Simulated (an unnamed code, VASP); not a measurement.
## Zr2NO2 in two plane-wave programs

Wanted: the spread between two codes on one cell, functional and k mesh. The cell is taken from a series of runs on this material, whose earlier steps may have relaxed, scaled, displaced or heated it; both programs get it as it stands.

Program: the unnamed code. Level of theory: plane waves, with VASP 6.6.1 beside it; PBEsol. Results are calculated unless marked as measured.

## 1. Starting point

The cell holds 15 atoms: 3 N, 6 Zr and 6 O. Cell: a = 3.229 Å, b = 8.544 Å, c = 32.600 Å, α = 90.0°, β = 90.0°, γ = 79.1°. It derives from Zr2NO2. Vacuum lies along c.

Structure file:

```
N Zr O
1.0
     3.22921    0.00000    0.00000
     1.61461    8.38973    0.00000
     0.00000    0.00000   32.60000
N Zr O
3 6 6
Direct
  0.00000 0.00000 0.30675
  0.33333 0.33333 0.30675
  0.66667 0.66667 0.30675
  0.88889 0.22222 0.34791
  0.22222 0.55556 0.34791
  0.55556 0.88889 0.34791
  0.44444 0.11111 0.26558
  0.77778 0.44444 0.26558
  0.11111 0.77778 0.26558
  0.44444 0.11111 0.37766
  0.77778 0.44444 0.37766
  0.11111 0.77778 0.37766
  0.88889 0.22222 0.23584
  0.22222 0.55556 0.23584
  0.55556 0.88889 0.23584
```

## 2. VASP: single point, PBEsol, pair 1

A single point takes one fixed geometry, so differences don't come from the geometry; what else differs is listed under the comparison.

Lines of VASP's logs that name or quote its potential files are left out.

INCAR

```
SYSTEM = Zr2NO2
PREC = Accurate
ENCUT = 520
EDIFF = 1E-06
NELM = 120
ISMEAR = 1
SIGMA = 0.2
LREAL = .FALSE.
ALGO = Normal
GGA = PS
NBANDS = 76
LASPH = .TRUE.
LORBIT = 11
LWAVE = .FALSE.
LCHARG = .FALSE.
ISIF = 2
LDIPOL = .TRUE.
IDIPOL = 3
DIPOL = 0.5 0.5 0.307
LVHAR = .TRUE.
GGA_COMPAT = .FALSE.
NELMDL = -8
KPAR = 4
```

POSCAR

```
Zr2NO2
1.0
    3.2292101240      0.0000000000      0.0000000000
    1.6146050620      8.3897340047      0.0000000000
    0.0000000000      0.0000000000     32.6000000000
N Zr O
3 6 6
Direct
    1.0000000000      1.0000000000      0.3067484663
    0.3333333333      0.3333333333      0.3067484663
    0.6666666667      0.6666666667      0.3067484663
    0.8888888889      0.2222222222      0.3479127942
    0.2222222222      0.5555555556      0.3479127942
    0.5555555556      0.8888888889      0.3479127942
    0.4444444444      0.1111111111      0.2655841384
    0.7777777778      0.4444444444      0.2655841384
    0.1111111111      0.7777777778      0.2655841384
    0.4444444444      0.1111111111      0.3776604767
    0.7777777778      0.4444444444      0.3776604767
    0.1111111111      0.7777777778      0.3776604767
    0.8888888889      0.2222222222      0.2358364559
    0.2222222222      0.5555555556      0.2358364559
    0.5555555556      0.8888888889      0.2358364559
```

KPOINTS

```
Automatic mesh
0
Gamma
12 12 1
0 0 0
```

The projector-augmented-wave data sets are N, Zr_sv and O (PBE family, release 64).

The run is started by

```sh
> mpirun -np 4 vasp_std
```

Numbers of over 12 decimals in the logs are rounded to 6 here.

What it wrote:

```text
[banner, memory and clock lines left out]
running    4 mpi-ranks, on    1 nodes
 distrk:  each k-point on    1 cores,    4 groups
 distr:  one band on    1 cores,    1 groups

 POSCAR found type information on POSCAR N ZrO
 POSCAR found :  3 types and      15 ions
|                                                                             |
|               ----> ADVICE to this user running VASP <----                  |
|                                                                             |
|     You enforced a specific xc type in the INCAR file but a different       |
|     [... a line on the potential file left out ...]
|     I HOPE YOU KNOW WHAT YOU ARE DOING!                                     |
|                                                                             |

 LDA part: xc-table for (Slater+PW92), standard interpolation
 POSCAR, INCAR and KPOINTS ok, starting setup
 FFT: planning ... GRIDC
 FFT: planning ... GRID_SOFT
 FFT: planning ... GRID
 WAVECAR not read
 entering main loop
       N       E                     dE             d eps       ncg     rms          rms(c)
DAV:   1     0.134209690773E+04    0.13421E+04   -0.58250E+04  8224   0.132E+03
DAV:   2     0.147373232617E+02   -0.13274E+04   -0.13053E+04  8996   0.372E+02
DAV:   3    -0.161725559707E+03   -0.17646E+03   -0.17459E+03  8128   0.126E+02
DAV:   4    -0.175417715390E+03   -0.13692E+02   -0.13648E+02 11544   0.349E+01
DAV:   5    -0.176613908856E+03   -0.11962E+01   -0.11957E+01  9848   0.646E+00
DAV:   6    -0.176633191557E+03   -0.19283E-01   -0.19279E-01 10160   0.124E+00
DAV:   7    -0.176634024691E+03   -0.83313E-03   -0.83308E-03  9744   0.214E-01
DAV:   8    -0.176634055007E+03   -0.30316E-04   -0.30313E-04  9328   0.419E-02    0.608E+01
DAV:   9    -0.151830403987E+03    0.24804E+02   -0.14852E+02  7976   0.441E+01    0.271E+01
DAV:  10    -0.151324117898E+03    0.50629E+00   -0.15830E+01  8204   0.144E+01    0.142E+01
DAV:  11    -0.151140395583E+03    0.18372E+00   -0.18079E+00  9476   0.537E+00    0.171E+00
DAV:  12    -0.151127271090E+03    0.13124E-01   -0.18172E-01  9232   0.174E+00    0.109E+00
DAV:  13    -0.151116519177E+03    0.10752E-01   -0.54050E-02  8112   0.111E+00    0.562E-01
DAV:  14    -0.151116072769E+03    0.44641E-03   -0.72968E-03  8320   0.412E-01    0.169E-01
[...]
DAV:  21    -0.151120483733E+03   -0.24429E-03   -0.95079E-06  6920   0.996E-03    0.403E-03
DAV:  22    -0.151120651392E+03   -0.16766E-03   -0.86583E-06  6280   0.668E-03    0.314E-03
DAV:  23    -0.151120703519E+03   -0.52127E-04   -0.22573E-06  6264   0.361E-03    0.242E-03
DAV:  24    -0.151120718615E+03   -0.15096E-04   -0.32772E-07  5088   0.151E-03    0.378E-04
DAV:  25    -0.151120730139E+03   -0.11524E-04   -0.42149E-07  5216   0.106E-03    0.303E-04
DAV:  26    -0.151120733361E+03   -0.32222E-05   -0.70230E-08  4072   0.709E-04    0.286E-04
DAV:  27    -0.151120736176E+03   -0.28149E-05   -0.53047E-08  4472   0.556E-04    0.143E-04
DAV:  28    -0.151120737100E+03   -0.92402E-06   -0.21363E-09  3832   0.360E-04
   1 F= -.15112074E+03 E0= -.15111735E+03  d E =-.101504E-01
```

OUTCAR, selected parts (step 2):

```text
ion  position               nearest neighbor table
   1  0.000  0.000  0.307-   6 2.30   7 2.30   4 2.30   9 2.30   6 2.30   7 2.30
   2  0.333  0.333  0.307-   4 2.30   8 2.30   7 2.30   4 2.30   8 2.30   5 2.30
   3  0.667  0.667  0.307-   9 2.30   5 2.30   6 2.30   9 2.30   5 2.30   8 2.30
   4  0.889  0.222  0.348-  10 2.10  11 2.10  10 2.10   2 2.30   1 2.30   2 2.30   6 3.23   6 3.23
                             5 3.23   5 3.23   7 3.27   8 3.27   7 3.27
   5  0.222  0.556  0.348-  12 2.10  11 2.10  11 2.10   3 2.30   3 2.30   2 2.30   6 3.23   6 3.23
                             4 3.23   4 3.23   9 3.27   8 3.27   8 3.27
   6  0.556  0.889  0.348-  12 2.10  10 2.10  12 2.10   1 2.30   3 2.30   1 2.30   5 3.23   4 3.23
                             5 3.23   4 3.23   9 3.27   7 3.27   9 3.27
   7  0.444  0.111  0.266-  13 2.10  15 2.10  13 2.10   1 2.30   2 2.30   1 2.30   8 3.23   9 3.23
                             8 3.23   9 3.23   4 3.27   6 3.27   4 3.27
   8  0.778  0.444  0.266-  13 2.10  14 2.10  14 2.10   2 2.30   2 2.30   3 2.30   7 3.23   7 3.23
                             9 3.23   9 3.23   4 3.27   5 3.27   5 3.27
   9  0.111  0.778  0.266-  15 2.10  14 2.10  15 2.10   3 2.30   1 2.30   3 2.30   7 3.23   7 3.23
                             8 3.23   8 3.23   6 3.27   5 3.27   6 3.27
  10  0.444  0.111  0.378-   4 2.10   6 2.10   4 2.10
  11  0.778  0.444  0.378-   4 2.10   5 2.10   5 2.10
  12  0.111  0.778  0.378-   6 2.10   5 2.10   6 2.10
  13  0.889  0.222  0.236-   7 2.10   8 2.10   7 2.10
  14  0.222  0.556  0.236-   9 2.10   8 2.10   8 2.10
  15  0.556  0.889  0.236-   9 2.10   7 2.10   9 2.10

  LATTYP: Found a base centered orthorhombic cell.
 ALAT       =     3.2292101240
 B/A-ratio  =     5.1961524228
 C/A-ratio  =    10.0953480102

 Subroutine GETGRP returns: Found  4 space group operations
 (whereof  2 operations were pure point group operations)

The static configuration has the point symmetry C_1h.
 The point group associated with its full space group is C_2h.

 Found     43 irreducible k-points:

   k-points           NKPTS =     43   k-points in BZ     NKDIM =     43   number of bands    NBANDS=     76

   dimension x,y,z NGX =    24 NGY =   64 NGZ =  250
   dimension x,y,z NGXF=    48 NGYF=  128 NGZF=  500

   ENCUT  =  520.0 eV  38.22 Ry    6.18 a.u.   6.00 15.89 60.61*2*pi/ulx,y,z

   NELECT =     123.0000    total number of electrons

 k-points in reciprocal lattice and weights: Automatic mesh
   0.00000000  0.00000000  0.00000000       0.007
   0.08333333 -0.00000000  0.00000000       0.028
   0.16666667 -0.00000000  0.00000000       0.028
   0.25000000  0.00000000  0.00000000       0.028
   0.33333333 -0.00000000  0.00000000       0.028
   0.41666667  0.00000000  0.00000000       0.028
   0.50000000  0.00000000  0.00000000       0.014
   0.00000000  0.08333333  0.00000000       0.014
   0.16666667  0.08333333  0.00000000       0.014
[...]
-0.08333333  0.41666667  0.00000000       0.028
   0.00000000  0.50000000  0.00000000       0.007

 dipolmoment           0.000000      0.000000      0.000003 electrons x Angstroem

 average (electrostatic) potential at core
       1 -71.4020       2 -71.4020       3 -71.4020       4 -86.2341       5 -86.2341
       6 -86.2341       7 -86.2341       8 -86.2341       9 -86.2341      10 -78.0732
      11 -78.0732      12 -78.0732      13 -78.0732      14 -78.0732      15 -78.0732

 E-fermi :  -1.8709

 k-point     1 :       0.0000    0.0000    0.0000
  band No.  band energies     occupation
    ...
     58      -5.3943      2.00000
     59      -4.9202      2.00000
     60      -4.9191      2.00000
     61      -2.3331      2.00517
     62      -2.3331      2.00517
     63      -1.3975     -0.00411
     64      -1.3963     -0.00401
     65      -1.0472     -0.00000
     66       0.0010     -0.00000
     67       0.0010     -0.00000
    ...

 k-point     2 :       0.0833   -0.0000    0.0000
  band No.  band energies     occupation
    ...
     58      -5.2882      2.00000
     59      -5.2207      2.00000
     60      -5.0440      2.00000
     61      -2.1566      2.06138
     62      -2.1128      2.07084
     63      -1.3972     -0.00408
     64      -1.2844     -0.00027
     65      -1.0292     -0.00000
     66      -0.2961     -0.00000
     67      -0.1257     -0.00000
    ...

 k-point     3 :       0.1667   -0.0000    0.0000
  band No.  band energies     occupation
    ...
     56      -5.8933      2.00000
     57      -5.5926      2.00000
     58      -5.5061      2.00000
     59      -5.4014      2.00000
     60      -5.0635      2.00000
     61      -1.7424      0.12359
     62      -1.7230      0.05406
     63      -1.6538     -0.06377
     64      -1.1262     -0.00000
     65      -0.7192     -0.00000
    ...

  Total        0.4525298      0.5914617      0.2412910      0.0000000      0.1171238      0.0000000
  in kB        0.8209102      1.0729392      0.4377132      0.0000000      0.2124680      0.0000000
  external PRESSURE =       0.7771875 kB  Pullay stress =       0.0000000 kB

  energy-cutoff  :      520.00
  volume of cell :      883.21
      direct lattice vectors                 reciprocal lattice vectors
     3.229210124  0.000000000  0.000000000     0.309673252 -0.059596645  0.000000000
     1.614605062  8.389734005  0.000000000     0.000000000  0.119193290  0.000000000
     0.000000000  0.000000000 32.600000000     0.000000000  0.000000000  0.030674847

 POSITION                                       TOTAL-FORCE (eV/Angst)
 -----------------------------------------------------------------------------------
      0.00000      0.00000     10.00000         0.000000      0.000000      0.000000
      1.61461      2.79658     10.00000         0.000000      0.000000      0.000000
      3.22921      5.59316     10.00000        -0.000000     -0.000000      0.000000
      3.22921      1.86439     11.34196         0.000000     -0.025329     -0.028409
      1.61461      4.66096     11.34196         0.000000     -0.025329     -0.028409
      3.22921      7.45754     11.34196         0.000000     -0.025329     -0.028409
      1.61461      0.93219      8.65804        -0.000000      0.025329      0.028409
      3.22921      3.72877      8.65804        -0.000000      0.025329      0.028409
      1.61461      6.52535      8.65804        -0.000000      0.025329      0.028409
      1.61461      0.93219     12.31173        -0.000000      0.023087      0.051396
      3.22921      3.72877     12.31173        -0.000000      0.023087      0.051396
      1.61461      6.52535     12.31173        -0.000000      0.023087      0.051396
      3.22921      1.86439      7.68827         0.000000     -0.023087     -0.051396
      1.61461      4.66096      7.68827         0.000000     -0.023087     -0.051396
      3.22921      7.45754      7.68827         0.000000     -0.023087     -0.051396
 -----------------------------------------------------------------------------------
    total drift:                                0.000011     -0.000003     -0.000296

  FREE ENERGIE OF THE ION-ELECTRON SYSTEM (eV)
  ---------------------------------------------------
  free  energy   TOTEN  =      -151.1207370998 eV

  energy  without entropy=     -151.1105866753  energy(sigma->0) =     -151.11735362

 vacuum level on the upper side and lower side of the slab         2.958         2.958

 total charge
# of ion       s       p       d       tot
------------------------------------------
    1        1.239   2.467   0.000   3.707
    2        1.239   2.467   0.000   3.707
    3        1.239   2.467   0.000   3.707
    4        2.179   6.051   1.584   9.814
    5        2.179   6.051   1.584   9.814
    6        2.179   6.051   1.584   9.814
    7        2.179   6.051   1.584   9.814
    8        2.179   6.051   1.584   9.814
    9        2.179   6.051   1.584   9.814
   10        1.566   3.466   0.000   5.032
   11        1.566   3.466   0.000   5.032
   12        1.566   3.466   0.000   5.032
   13        1.566   3.466   0.000   5.032
   14        1.566   3.466   0.000   5.032
   15        1.566   3.466   0.000   5.032
--------------------------------------------------
tot         26.188  64.506   9.505 100.199

[... 3 further parts left out ...]
```

This run has no spin polarisation. Its electron count is odd, so without a moment it is a metal by construction.

[end of part 1 of 2]

[Lines on the potential files, build, host, timing and source positions are cut from VASP's logs without a mark.]

[Logs are printed without paths, hosts, clocks, repeated set-up lines and the standing remarks that a program may print on its own settings, such as how far it seeks lower states.]

[Hosts, paths, dates, database ids (printed as entryN), source tags and the programs' standing remarks are cut or masked in the printed files.]

[VASP runs that did not converge can be left out without a line of their own.]
